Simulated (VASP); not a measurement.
Level of theory: PBE GGA, VASP's PBE PAW potentials (set 64) (plane waves; VASP).

VASP ran on this input.

**QPOINTS**
```
k-points along high-symmetry lines
13
Line-mode
Cartesian
  0.000000   0.000000   0.000000 ! GAMMA
  0.000000   0.318594   0.000000 ! H

  0.000000   0.318594   0.000000 ! H
  0.159297   0.159297   0.000000 ! N

  0.159297   0.159297   0.000000 ! N
  0.000000   0.000000   0.000000 ! GAMMA

  0.000000   0.000000   0.000000 ! GAMMA
  0.159297   0.159297   0.159297 ! P

  0.159297   0.159297   0.159297 ! P
  0.000000   0.318594   0.000000 ! H

  0.159297   0.159297   0.159297 ! P
  0.159297   0.159297   0.000000 ! N
```

File KPOINTS:
```
Automatic mesh
0
Gamma
3 3 3
0 0 0
```

POSCAR:
```
Mo
1
   -6.2775880644     6.2775880644     6.2775880644
    6.2775880644    -6.2775880644     6.2775880644
    6.2775880644     6.2775880644    -6.2775880644
Mo
64
Direct
  0.0000000000   0.0000000000   0.0000000000
  0.0000000000   0.0000000000   0.2500000000
  0.0000000000   0.0000000000   0.5000000000
  0.0000000000   0.0000000000   0.7500000000
  0.0000000000   0.2500000000   0.0000000000
  0.0000000000   0.2500000000   0.2500000000
  0.0000000000   0.2500000000   0.5000000000
  0.0000000000   0.2500000000   0.7500000000
  0.0000000000   0.5000000000   0.0000000000
  0.0000000000   0.5000000000   0.2500000000
  0.0000000000   0.5000000000   0.5000000000
  0.0000000000   0.5000000000   0.7500000000
  0.0000000000   0.7500000000   0.0000000000
  0.0000000000   0.7500000000   0.2500000000
  0.0000000000   0.7500000000   0.5000000000
  0.0000000000   0.7500000000   0.7500000000
  0.2500000000   0.0000000000   0.0000000000
  0.2500000000   0.0000000000   0.2500000000
  0.2500000000   0.0000000000   0.5000000000
  0.2500000000   0.0000000000   0.7500000000
  0.2500000000   0.2500000000   0.0000000000
  0.2500000000   0.2500000000   0.2500000000
  0.2500000000   0.2500000000   0.5000000000
  0.2500000000   0.2500000000   0.7500000000
  0.2500000000   0.5000000000   0.0000000000
  0.2500000000   0.5000000000   0.2500000000
  0.2500000000   0.5000000000   0.5000000000
  0.2500000000   0.5000000000   0.7500000000
  0.2500000000   0.7500000000   0.0000000000
  0.2500000000   0.7500000000   0.2500000000
  0.2500000000   0.7500000000   0.5000000000
  0.2500000000   0.7500000000   0.7500000000
  0.5000000000   0.0000000000   0.0000000000
  0.5000000000   0.0000000000   0.2500000000
  0.5000000000   0.0000000000   0.5000000000
  0.5000000000   0.0000000000   0.7500000000
  0.5000000000   0.2500000000   0.0000000000
  0.5000000000   0.2500000000   0.2500000000
  0.5000000000   0.2500000000   0.5000000000
  0.5000000000   0.2500000000   0.7500000000
  0.5000000000   0.5000000000   0.0000000000
  0.5000000000   0.5000000000   0.2500000000
  0.5000000000   0.5000000000   0.5000000000
  0.5000000000   0.5000000000   0.7500000000
  0.5000000000   0.7500000000   0.0000000000
  0.5000000000   0.7500000000   0.2500000000
  0.5000000000   0.7500000000   0.5000000000
  0.5000000000   0.7500000000   0.7500000000
  0.7500000000   0.0000000000   0.0000000000
  0.7500000000   0.0000000000   0.2500000000
  0.7500000000   0.0000000000   0.5000000000
  0.7500000000   0.0000000000   0.7500000000
  0.7500000000   0.2500000000   0.0000000000
  0.7500000000   0.2500000000   0.2500000000
  0.7500000000   0.2500000000   0.5000000000
  0.7500000000   0.2500000000   0.7500000000
  0.7500000000   0.5000000000   0.0000000000
  0.7500000000   0.5000000000   0.2500000000
  0.7500000000   0.5000000000   0.5000000000
  0.7500000000   0.5000000000   0.7500000000
  0.7500000000   0.7500000000   0.0000000000
  0.7500000000   0.7500000000   0.2500000000
  0.7500000000   0.7500000000   0.5000000000
  0.7500000000   0.7500000000   0.7500000000
```

INCAR:
```
SYSTEM  =  Mo
PREC  =  Accurate; ENCUT  =  400; LREAL  =  F
LASPH  =  T
EDIFF  =  1E-7; NELM  =  100; ALGO  =  Normal
LMAXMIX  =  4
ISMEAR  =  1; SIGMA  =  0.1
GGA  =  PE
IBRION  =  6; NSW  =  1; ISIF  =  2
POTIM  =  0.015; NFREE  =  2
LWAVE  =  F; LCHARG  =  F
LPHON_DISPERSION  =  T
```

POTCAR, in this order: Mo_sv (PBE.64 set). Program: vasp_std.

The resulting files:

OSZICAR:
```
       N       E                     dE             d eps       ncg     rms          rms(c)
DAV:   1     0.107437276984E+05    0.10744E+05   -0.48335E+05  4368   0.146E+03
DAV:   2    -0.204268206221E+03   -0.10948E+05   -0.10633E+05  4516   0.523E+02
DAV:   3    -0.721799339199E+03   -0.51753E+03   -0.49585E+03  5768   0.102E+02
DAV:   4    -0.740466009974E+03   -0.18667E+02   -0.18223E+02  5144   0.140E+01
DAV:   5    -0.741064231068E+03   -0.59822E+00   -0.59244E+00  5440   0.227E+00    0.120E+02
DAV:   6    -0.705808623452E+03    0.35256E+02   -0.78266E+01  4680   0.157E+01    0.339E+01
DAV:   7    -0.700599424807E+03    0.52092E+01   -0.18338E+01  4984   0.668E+00    0.730E+00
DAV:   8    -0.700287932843E+03    0.31149E+00   -0.52123E-01  5312   0.114E+00    0.153E+00
DAV:   9    -0.700291423121E+03   -0.34903E-02   -0.18626E-02  5480   0.234E-01    0.498E-01
DAV:  10    -0.700292243300E+03   -0.82018E-03   -0.14351E-03  5064   0.667E-02    0.102E-01
DAV:  11    -0.700292263685E+03   -0.20385E-04   -0.59235E-05  5256   0.907E-03    0.181E-02
DAV:  12    -0.700292254149E+03    0.95359E-05   -0.18768E-06  4320   0.167E-03    0.268E-03
DAV:  13    -0.700292255469E+03   -0.13198E-05   -0.11182E-07  3200   0.701E-04    0.105E-03
DAV:  14    -0.700292255733E+03   -0.26346E-06   -0.19436E-08  2968   0.248E-04    0.166E-04
DAV:  15    -0.700292255810E+03   -0.77445E-07   -0.72130E-09  2904   0.116E-04
   1 F= -.70029226E+03 E0= -.70028598E+03  d E =-.188332E-01
 Found     1 degrees of freedom:
       N       E                     dE             d eps       ncg     rms          rms(c)
DAV:   1    -0.700286231336E+03    0.60244E-02   -0.16498E+00  6606   0.274E+00    0.203E-01
DAV:   2    -0.700290562506E+03   -0.43312E-02   -0.45527E-02  7014   0.365E-01    0.100E-01
DAV:   3    -0.700290622853E+03   -0.60347E-04   -0.14045E-03  8528   0.720E-02    0.624E-02
DAV:   4    -0.700290594436E+03    0.28417E-04   -0.29273E-04  8320   0.454E-02    0.414E-02
DAV:   5    -0.700290590688E+03    0.37482E-05   -0.69862E-05  8104   0.229E-02    0.140E-02
DAV:   6    -0.700290590355E+03    0.33280E-06   -0.20460E-05  8472   0.116E-02    0.873E-03
DAV:   7    -0.700290589657E+03    0.69798E-06   -0.35134E-06  8272   0.520E-03    0.334E-03
DAV:   8    -0.700290589734E+03   -0.77198E-07   -0.71077E-07  7416   0.209E-03
   2 F= -.70029059E+03 E0= -.70028431E+03  d E =-.188302E-01
       N       E                     dE             d eps       ncg     rms          rms(c)
DAV:   1    -0.700276780615E+03    0.13809E-01   -0.51332E+00  6516   0.423E+00    0.361E-01
DAV:   2    -0.700290603432E+03   -0.13823E-01   -0.14689E-01  6958   0.658E-01    0.203E-01
DAV:   3    -0.700290743639E+03   -0.14021E-03   -0.51590E-03  8536   0.153E-01    0.127E-01
DAV:   4    -0.700290598178E+03    0.14546E-03   -0.11781E-03  8328   0.908E-02    0.692E-02
DAV:   5    -0.700290598291E+03   -0.11284E-06   -0.25259E-04  8176   0.428E-02    0.309E-02
DAV:   6    -0.700290590897E+03    0.73936E-05   -0.74912E-05  8392   0.231E-02    0.163E-02
DAV:   7    -0.700290589645E+03    0.12520E-05   -0.97444E-06  8016   0.850E-03    0.585E-03
DAV:   8    -0.700290589864E+03   -0.21869E-06   -0.30094E-06  8312   0.444E-03    0.338E-03
DAV:   9    -0.700290589695E+03    0.16869E-06   -0.91009E-07  6872   0.255E-03    0.103E-03
DAV:  10    -0.700290589693E+03    0.20518E-08   -0.85176E-08  4432   0.748E-04
   3 F= -.70029059E+03 E0= -.70028431E+03  d E =-.188302E-01
```

File OUTCAR:
```
------------------------ aborting loop because EDIFF is reached ----------------------------------------
  FORCE on cell =-STRESS in cart. coord.  units (eV):
  Direction    XX          YY          ZZ          XY          YZ          ZX
  --------------------------------------------------------------------------------------
  Total       31.2624064     31.2555980     31.2555980      0.0000000      0.0000000     -0.0000000
  in kB       50.6167847     50.6057613     50.6057613      0.0000000      0.0000000     -0.0000000
  external PRESSURE =      50.6094357 kB  Pullay stress =       0.0000000 kB
  volume of cell :      989.55
      direct lattice vectors                 reciprocal lattice vectors
    -6.277588064  6.277588064  6.277588064     0.000000000  0.079648425  0.079648425
     6.277588064 -6.277588064  6.277588064     0.079648425  0.000000000  0.079648425
     6.277588064  6.277588064 -6.277588064     0.079648425  0.079648425  0.000000000
 POSITION                                       TOTAL-FORCE (eV/Angst)
 -----------------------------------------------------------------------------------
     -0.01500      0.00000      0.00000         0.222435     -0.000000      0.000000
      1.56940      1.56940     -1.56940        -0.015641     -0.009425      0.009425
      3.13879      3.13879     -3.13879         0.001023     -0.002822      0.002822
      4.70819      4.70819     -4.70819        -0.016567     -0.010089      0.010089
      1.56940     -1.56940      1.56940        -0.015641      0.009425     -0.009425
      3.13879      0.00000      0.00000        -0.043565     -0.000000      0.000000
      4.70819      1.56940     -1.56940         0.001928      0.000174     -0.000174
      6.27759      3.13879     -3.13879        -0.000771      0.000012     -0.000012
      3.13879     -3.13879      3.13879         0.001023      0.002822     -0.002822
      4.70819     -1.56940      1.56940         0.001928     -0.000174      0.000174
      6.27759      0.00000      0.00000        -0.006749     -0.000000      0.000000
      7.84699      1.56940     -1.56940         0.001947     -0.000124      0.000124
      4.70819     -4.70819      4.70819        -0.016567      0.010089     -0.010089
      6.27759     -3.13879      3.13879        -0.000771     -0.000012      0.000012
      7.84699     -1.56940      1.56940         0.001947      0.000124     -0.000124
      9.41638      0.00000      0.00000        -0.045720     -0.000000      0.000000
     -1.56940      1.56940      1.56940        -0.016567      0.010089      0.010089
      0.00000      3.13879      0.00000         0.002859     -0.000209      0.000000
      1.56940      4.70819     -1.56940        -0.000059      0.000182      0.001403
      3.13879      6.27759     -3.13879        -0.002807     -0.000000      0.001614
      0.00000      0.00000      3.13879         0.002859     -0.000000     -0.000209
      1.56940      1.56940      1.56940        -0.015641     -0.009425     -0.009425
      3.13879      3.13879      0.00000        -0.002720     -0.001555      0.000000
      4.70819      4.70819     -1.56940        -0.000063     -0.001363     -0.000099
      1.56940     -1.56940      4.70819        -0.000059      0.001403      0.000182
      3.13879      0.00000      3.13879        -0.002720     -0.000000     -0.001555
      4.70819      1.56940      1.56940         0.001928      0.000174      0.000174
      6.27759      3.13879      0.00000         0.000832     -0.000017      0.000000
      3.13879     -3.13879      6.27759        -0.002807      0.001614     -0.000000
      4.70819     -1.56940      4.70819        -0.000063     -0.000099     -0.001363
      6.27759      0.00000      3.13879         0.000832     -0.000000     -0.000017
      7.84699      1.56940      1.56940         0.001947     -0.000124     -0.000124
     -3.13879      3.13879      3.13879         0.001023      0.002822      0.002822
     -1.56940      4.70819      1.56940        -0.000063     -0.000099      0.001363
      0.00000      6.27759      0.00000        -0.001645     -0.000000      0.000000
      1.56940      7.84699     -1.56940        -0.000059     -0.000182      0.001403
     -1.56940      1.56940      4.70819        -0.000063      0.001363     -0.000099
      0.00000      3.13879      3.13879        -0.000771     -0.000012     -0.000012
      1.56940      4.70819      1.56940        -0.000059      0.000182     -0.001403
      3.13879      6.27759      0.00000        -0.001234     -0.000000      0.000000
      0.00000      0.00000      6.27759        -0.001645     -0.000000     -0.000000
      1.56940      1.56940      4.70819        -0.000059     -0.001403      0.000182
      3.13879      3.13879      3.13879         0.001023     -0.002822     -0.002822
      4.70819      4.70819      1.56940        -0.000063     -0.001363      0.000099
      1.56940     -1.56940      7.84699        -0.000059      0.001403     -0.000182
      3.13879      0.00000      6.27759        -0.001234     -0.000000      0.000000
      4.70819      1.56940      4.70819        -0.000063      0.000099     -0.001363
      6.27759      3.13879      3.13879        -0.000771      0.000012      0.000012
     -4.70819      4.70819      4.70819        -0.015641      0.009425      0.009425
     -3.13879      6.27759      3.13879        -0.002720     -0.000000      0.001555
     -1.56940      7.84699      1.56940        -0.000063      0.000099      0.001363
      0.00000      9.41638      0.00000         0.002859      0.000209      0.000000
     -3.13879      3.13879      6.27759        -0.002720      0.001555      0.000000
     -1.56940      4.70819      4.70819         0.001928     -0.000174     -0.000174
      0.00000      6.27759      3.13879         0.000832     -0.000000      0.000017
      1.56940      7.84699      1.56940        -0.000059     -0.000182     -0.001403
     -1.56940      1.56940      7.84699        -0.000063      0.001363      0.000099
      0.00000      3.13879      6.27759         0.000832      0.000017      0.000000
      1.56940      4.70819      4.70819         0.001947      0.000124      0.000124
      3.13879      6.27759      3.13879        -0.002807     -0.000000     -0.001614
      0.00000      0.00000      9.41638         0.002859     -0.000000      0.000209
      1.56940      1.56940      7.84699        -0.000059     -0.001403     -0.000182
      3.13879      3.13879      6.27759        -0.002807     -0.001614     -0.000000
      4.70819      4.70819      4.70819        -0.016567     -0.010089     -0.010089
 -----------------------------------------------------------------------------------
    total drift:                                0.000881     -0.000000     -0.000000
  FREE ENERGIE OF THE ION-ELECTRON SYSTEM (eV)
  ---------------------------------------------------
  free  energy   TOTEN  =      -700.2905896934 eV

  energy  without entropy=     -700.2717594818  energy(sigma->0) =     -700.28431296
```
(Selected blocks of OUTCAR.)

The cell is a supercell, built from Mo (bcc).
